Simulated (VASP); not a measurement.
# H2C7 in VASP: single point with PBE0

Aim: the single point of H2C7 with PBE0.

Program: VASP 6.6.1. These are calculated values, not measurements. Logs are shortened: lines on timing, memory, paths and dates and some standing lists are left out, and cuts for length are marked.

## (1) The cell of the first run

The cell holds a slab with vacuum, 108 atoms: a = 10.089 Å, b = 10.701 Å, c = 14.673 Å, α = 90.00°, β = 90.00°, γ = 90.00°.

## (2) Single point, PBE0

File POSCAR:

```
H2C7
1.0
   10.0889995540      0.0000000000      0.0000000000
    0.0000000000     10.7010000000      0.0000000000
    0.0000000000      0.0000000000     14.6733561059
C H
84 24
Direct
    0.8719604935      0.1709101966      0.4023739009
    0.0006645556      0.0815194810      0.4010514150
    0.9959661331      0.0021548165      0.4875345119
    0.8753155192      0.2528653140      0.4878795171
    0.8751837597      0.1656325983      0.5716160706
    0.0000104537      0.0863831838      0.5730120653
[... 100 lines left out ...]
    0.6233542227      0.8915176892      0.3408113906
    0.7503305260      0.6918419575      0.3405070176
```

File INCAR.step1:

```
SYSTEM = H2C7
PREC = Accurate ; ENCUT = 520
EDIFF = 1E-5 ; ISMEAR = 0
SIGMA = 0.025 ; LREAL = Auto
LASPH = .True. ; NELM = 100
ALGO = Normal ; ISIF = 2
LWAVE = .True. ; LCHARG = .False.
NBANDS = 240 ; GGA = PE
LUSENCCL = .False.
```

File INCAR.step2:

```
SYSTEM = H2C7
PREC = Accurate ; ENCUT = 520
EDIFF = 1E-6 ; ISMEAR = 0
SIGMA = 0.025 ; LREAL = Auto
LASPH = .True. ; NELM = 100
ALGO = Normal ; ISIF = 2
LWAVE = .False. ; LCHARG = .False.
GGA = PE ; LHFCALC = .True.
AEXX = 0.25 ; PRECFOCK = Fast
NBANDS = 240 ; ISTART = 1
LUSENCCL = .False.
```

File KPOINTS:

```
Automatic mesh
0
Gamma
  1 1 1
  0 0 0
```

Potentials or basis: VASP PAW PBE potentials, release 64 (C, H).

Run with:

```console
$ cat potpaw_PBE.64/C/POTCAR potpaw_PBE.64/H/POTCAR > POTCAR
$ cp INCAR.step1 INCAR
$ mpirun -np 1 vasp_gam > vasp.out
$ cp INCAR.step2 INCAR
$ mpirun -np 1 vasp_gam > vasp.out
```

OUTCAR:

```text
SYSTEM = H2C7
   PREC = Accurate
   ENCUT = 520
   EDIFF = 1E-6
   ISMEAR = 0
   LREAL = Auto
   LASPH = .True.
   NELM = 100
   ISIF = 2
   GGA = PE
   LHFCALC = .True.
   AEXX = 0.25
   PRECFOCK = Fast
   ISTART = 1

 ion  position               nearest neighbor table
   1  0.872  0.171  0.402-  85 1.08   4 1.53  46 1.55   2 1.61
   2  0.001  0.082  0.401-  86 1.07   3 1.53   8 1.53   1 1.61
   3  0.996  0.002  0.488-  41 1.51   2 1.53   6 1.55  61 1.55
   4  0.875  0.253  0.488-  18 1.51  68 1.51   1 1.53   5 1.54
   5  0.875  0.166  0.572-   6 1.52   4 1.54  50 1.55
   6  0.000  0.086  0.573-   5 1.52  12 1.54   3 1.55   7 1.55
   7  1.000  0.000  0.658-   6 1.55  65 1.58
   8  0.124  0.165  0.401-  87 1.12   2 1.53   9 1.53  11 1.59
   9  0.250  0.086  0.402-  88 1.08   8 1.53  23 1.54  10 1.59
  10  0.252  0.999  0.490-  75 1.53  13 1.54  61 1.56   9 1.59
  11  0.122  0.252  0.488-  18 1.52  12 1.53  32 1.55   8 1.59
  12  0.123  0.172  0.574-  15 1.51  11 1.53   6 1.54  13 1.56
  13  0.249  0.087  0.573-  10 1.54  27 1.55  12 1.56  14 1.59
  14  0.250  0.999  0.660-  78 1.53  65 1.57  13 1.59
  15  0.124  0.253  0.658-  12 1.51  22 1.54  36 1.58
  16  0.877  0.502  0.403-  89 1.11  19 1.53  67 1.55  17 1.55
  17  0.001  0.415  0.402-  90 1.11  30 1.52  16 1.55  18 1.57
[... 89 lines left out ...]
 107  0.623  0.892  0.341-  79 1.06
 108  0.750  0.692  0.341-  80 1.09

  LATTYP: Found a simple orthorhombic cell.
 ALAT       =    10.0889995540
 B/A-ratio  =     1.0606601718
 C/A-ratio  =     1.4543915903

  Lattice vectors:

 A1 = (  10.0889995540,   0.0000000000,   0.0000000000)
 A2 = (   0.0000000000,  10.7010000000,   0.0000000000)
 A3 = (   0.0000000000,   0.0000000000,  14.6733561059)

Analysis of symmetry for initial positions (statically):
=====================================================================
 Subroutine PRICEL returns:
 Original cell was already a primitive cell.

 Routine SETGRP: Setting up the symmetry group for a
 simple orthorhombic supercell.

 Subroutine GETGRP returns: Found  1 space group operations
 (whereof  1 operations were pure point group operations)
 out of a pool of  8 trial point group operations.

The static configuration has the point symmetry C_1 .

Analysis of symmetry for dynamics (positions and initial velocities):
[... 302 lines left out ...]
   NUPDOWN=      -1.0000    fix difference up-down
   EMIN   =  10.00;   EMAX   =-10.00  energy-range for DOS
   EFERMI =   0.00;   METHOD = LEGACY
   ISMEAR =     0;   SIGMA  =   0.03  broadening in eV -4-tet -1-fermi 0-gaus
   EFERMI_NEDOS =   21; number of points for ismear=-14 and -15
   IALGO  =     38    algorithm
   IMIX   =      1    mixing-type and parameters
     AMIX     =   0.40;   BMIX     =  1.00
     AMIX_MAG =   1.60;   BMIX_MAG =  1.00
  volume/ion in A,a.u.               =      14.67        98.99
  Fermi-wavevector in a.u.,A,eV,Ry     =   0.999022  1.887878 13.579224  0.998045
  Thomas-Fermi vector in A             =   2.131284
   LORBIT       =      0    0 simple, 1 ext, 2 COOP (PROOUT), +10 PAW based schemes
   GGA     = PE    functional components
   LHFCALC =     T    Hartree Fock is set to
   PRECFOCK=fast      Normal, Fast or Accurate (Low or Medium for compatibility)
   ENCUT4O =  -1.0   cutoff for four orbital integrals eV
   NKREDX  =     1    reduce k-point grid by
   NKREDY  =     1    reduce k-point grid by
   NKREDZ  =     1    reduce k-point grid by
   AEXX    =    0.2500 exact exchange contribution
   HFSCREEN=    0.0000 screening length (either q_TF or 0.3 A-1)
   HFSCREENC=   0.0000 screening length for correlation (either q_TF or 0.3 A-1)
   ENCUTFOCK=  -1.0 apply spherical cutoff to Coloumb kernel
   IVDW    =     0    specifies the selected vdW correction
   LEPSILON=     F    determine dielectric tensor
   LRPA    =     F    only Hartree local field effects (RPA)
 non-spin polarized calculation
 Gauss-broadening in eV      SIGMA  =   0.03
  energy-cutoff  :      520.00
  volume of cell :     1584.17
 maximum number of plane-waves:     21309
 NGX is ok and might be reduce to    80
  NGX = 40; NGY = 40; NGZ = 56

 number of electron     360.0000000 magnetization

 Free energy of the ion-electron system (eV)
  ---------------------------------------------------
  ext. energy  EPLUGINS =         0.00000000
  ---------------------------------------------------
  free energy    TOTEN  =      -970.55846514 eV

  energy without entropy =     -970.55846514  energy(sigma->0) =     -970.55846514

 E-fermi :  -0.1182     XC(G=0):  -4.4758

 val. band max:       -0.3057191497   @ k =   0.0000   0.0000   0.0000
 cond. band min:       0.6856647428   @ k =   0.0000   0.0000   0.0000
 fundamental gap:      0.9913838925
 Fermi energy:        -0.1182240729

 k-point     1 :       0.0000    0.0000    0.0000
  band No.  band energies     occupation
      1     -23.5273      2.00000
      2     -22.4968      2.00000
      3     -22.4110      2.00000
      4     -22.2128      2.00000
      5     -22.1497      2.00000
      6     -21.2325      2.00000
[... 184 lines left out ...]
    191       2.9748      0.00000
    192       3.0481      0.00000
 [bands above 192 left out]

------------------------ aborting loop because EDIFF is reached ----------------------------------------

  FORCE on cell =-STRESS in cart. coord.  units (eV):
  Direction    XX          YY          ZZ          XY          YZ          ZX
  --------------------------------------------------------------------------------------
  -------------------------------------------------------------------------------------
  Total      -61.9789156    -35.1915918    -61.5863406      2.3017227      2.7116545     -0.7988400
  in kB      -62.6834124    -35.5916047    -62.2863752      2.3278858      2.7424771     -0.8079202
  external PRESSURE =     -53.5204641 kB  Pullay stress =       0.0000000 kB

 VOLUME and BASIS-vectors are now :
 -----------------------------------------------------------------------------
  energy-cutoff  :      520.00
  volume of cell :     1584.17
      direct lattice vectors                 reciprocal lattice vectors
    10.088999554  0.000000000  0.000000000     0.099117856  0.000000000  0.000000000
     0.000000000 10.701000000  0.000000000     0.000000000  0.093449210  0.000000000
     0.000000000  0.000000000 14.673356106     0.000000000  0.000000000  0.068150735

 POSITION                                       TOTAL-FORCE (eV/Angst)
 -----------------------------------------------------------------------------------
      8.79721      1.82891      5.90418         1.473712     -3.032888     -0.111367
      0.00670      0.87234      5.88477        -1.141821      2.888904      0.974453
     10.04830      0.02306      7.15377         2.054745     -0.793903     -0.465719
      8.83106      2.70591      7.15883        -0.541221     -0.964070      0.584844
      8.82973      1.77243      8.38753         0.145843     -0.259937     -0.525478
      0.00011      0.92439      8.40801        -1.344112      0.437503      1.676282
[... 100 lines left out ...]
      6.28902      9.54013      5.00085         0.113509      0.562054     -0.841871
      7.57008      7.40340      4.99638         0.028048      0.081773      0.103277
 -----------------------------------------------------------------------------------
    total drift:                                0.121607     -0.001022     -0.279155

  FREE ENERGIE OF THE ION-ELECTRON SYSTEM (eV)
  ---------------------------------------------------
  free  energy   TOTEN  =      -970.5584651368 eV

  energy  without entropy=     -970.5584651368  energy(sigma->0) =     -970.55846514
```

OUTCAR.step1:

```text
SYSTEM = H2C7
   PREC = Accurate
   ENCUT = 520
   EDIFF = 1E-5
   ISMEAR = 0
   LREAL = Auto
[... 709 lines left out ...]
      0.00011      0.92439      8.40801        -1.544060      0.470309      1.787886
[... 100 lines left out ...]
      6.28902      9.54013      5.00085         0.103615      0.655329     -1.060381
      7.57008      7.40340      4.99638         0.026560     -0.062354     -0.142426
 -----------------------------------------------------------------------------------
    total drift:                                0.081817      0.011133     -0.073430

  FREE ENERGIE OF THE ION-ELECTRON SYSTEM (eV)
  ---------------------------------------------------
  free  energy   TOTEN  =      -795.9002049573 eV

  energy  without entropy=     -795.8676862904  energy(sigma->0) =     -795.88394562
```

OSZICAR.step1:

```text
N       E                     dE             d eps       ncg     rms          rms(c)
DAV:   1     0.351407196031E+04    0.35141E+04   -0.18116E+05   496   0.136E+03
DAV:   2    -0.371441662935E+03   -0.38855E+04   -0.37163E+04   712   0.325E+02
DAV:   3    -0.818666043153E+03   -0.44722E+03   -0.44147E+03   576   0.119E+02
[... 28 lines left out ...]
DAV:  32    -0.795900145600E+03   -0.52446E-04   -0.53029E-06   368   0.302E-03    0.208E-03
DAV:  33    -0.795900172253E+03   -0.26653E-04   -0.35649E-06   368   0.213E-03    0.146E-03
DAV:  34    -0.795900186546E+03   -0.14293E-04   -0.14235E-06   360   0.160E-03    0.143E-03
DAV:  35    -0.795900199750E+03   -0.13204E-04   -0.15390E-06   360   0.122E-03    0.538E-04
DAV:  36    -0.795900204957E+03   -0.52071E-05   -0.61002E-07   360   0.841E-04
   1 F= -.79590020E+03 E0= -.79588395E+03  d E =-.325187E-01
```

It took 34 min on 1 × NVIDIA H100 80GB with 1 thread of Intel Xeon Platinum 8481C at 2.70GHz (Sapphire Rapids), shared host; peak memory 1.8 GiB.

What came out:

| Property | Result |
| --- | --- |
| Free energy | -970.5585 eV |
| Largest force | 6.779 eV/Å |
| Band gap on the k mesh | 0.99 eV |

Forces in eV/Å, atoms in the order of the input:
```
C    1.474 -3.033 -0.111
C   -1.142  2.889  0.974
C    2.055 -0.794 -0.466
C   -0.541 -0.964  0.585
C    0.146 -0.260 -0.525
C   -1.344  0.438  1.676
C    2.657 -4.255 -1.871
C    0.272  0.228  0.956
C    0.233  0.600  1.156
C   -1.141  0.681 -1.520
C    0.254  0.148 -0.583
C    0.853 -2.761  0.872
C    0.203  0.880  2.238
C    2.265 -4.631 -2.184
C   -3.000  5.550 -0.956
C   -0.946 -1.519 -0.504
C   -0.767  1.699  0.668
C    0.388 -0.062 -2.286
C    0.936 -0.486  1.003
C    1.167 -0.860 -1.667
C   -1.875  2.646  1.566
C    3.612 -5.617 -1.163
C   -1.530 -0.401  0.968
C    0.992  1.201  1.138
C    0.770 -1.720 -1.245
C    0.951 -0.181 -0.229
C    1.682 -2.187  1.079
C   -1.020  2.117 -0.791
C   -3.472  4.498 -1.341
C    0.501  0.214 -1.752
C    0.510  3.413  0.782
C    0.486 -1.783 -0.419
C    0.753 -1.607  0.338
C    0.256 -1.249  1.038
C   -0.819  1.589  1.073
C    2.307 -4.980 -1.717
C   -3.085  4.391 -1.783
C    0.688 -1.497  0.951
C    1.343  1.503 -0.922
C   -2.374 -0.116  0.146
C   -1.604  0.423  0.107
C    0.754 -1.471 -0.942
C   -0.395  1.136  2.378
C    3.489 -3.336 -2.420
C   -0.625 -3.460  1.168
C   -0.421  2.335  0.488
C    0.183 -2.274  1.741
C   -0.766  1.895  2.545
C    0.444 -3.998 -0.842
C   -0.332  4.889 -0.772
C    0.256 -1.867  0.179
C   -2.122 -1.714  0.914
C    0.959  0.390  0.208
C   -0.068 -0.589 -0.711
C    0.675 -0.967  1.390
C   -0.107  0.620 -1.172
C   -3.258  4.903 -2.468
C   -0.515 -0.480  0.696
C   -1.011  0.926  1.396
C   -0.705  1.498 -0.037
C    0.828 -0.276 -0.933
C   -0.887 -2.359  1.573
C   -1.254 -0.155  1.708
C    3.440 -4.143 -1.423
C   -2.462  5.938 -1.458
C    1.227 -0.145 -0.442
C   -0.066  0.977  1.277
C   -0.443 -0.067  1.360
C   -0.558  2.398  1.642
C    1.501 -5.165 -0.902
C   -1.234  5.075 -1.379
C    1.020 -2.688  0.342
C    0.560  2.135 -0.519
C    1.375 -1.198  0.315
C   -0.851  1.415  1.867
C    2.936 -1.274  0.175
C   -0.690  1.480 -0.395
C   -2.933  4.691 -1.990
C   -0.551 -3.760  2.432
C   -0.935  3.713 -1.018
C    0.016 -2.563  2.229
C    0.378  2.762 -0.068
C    0.664 -5.540 -1.423
C   -1.373  5.523 -0.756
H   -0.107  0.052 -0.362
H   -0.103 -0.190 -0.528
H   -0.096 -0.979  0.458
H    0.025 -0.171 -0.391
H    0.455 -0.592  0.287
H    0.041  0.503  0.744
H    0.098  0.090 -0.450
H    0.069  0.027 -0.052
H   -0.052 -1.314  1.277
H    0.096  0.009  0.035
H   -0.131 -0.273 -0.281
H   -0.182  0.307  0.321
H    0.046  0.561 -1.170
H    0.295  0.204 -0.082
H   -0.352 -0.157 -0.013
H    0.179  1.036  0.414
H   -0.105 -0.249  0.116
H    0.231  0.041 -0.415
H    0.077  0.008  0.143
H    0.232  0.158 -0.257
H    0.016  0.450 -0.827
H   -0.116  0.478  0.540
H    0.114  0.562 -0.842
H    0.028  0.082  0.103
```

Caveat: the k points lie up to 0.62 Å⁻¹ apart; there is no dipole correction, which matters where the two faces differ; the PAW data sets were made with another functional, which shifts forces and pressure a little.
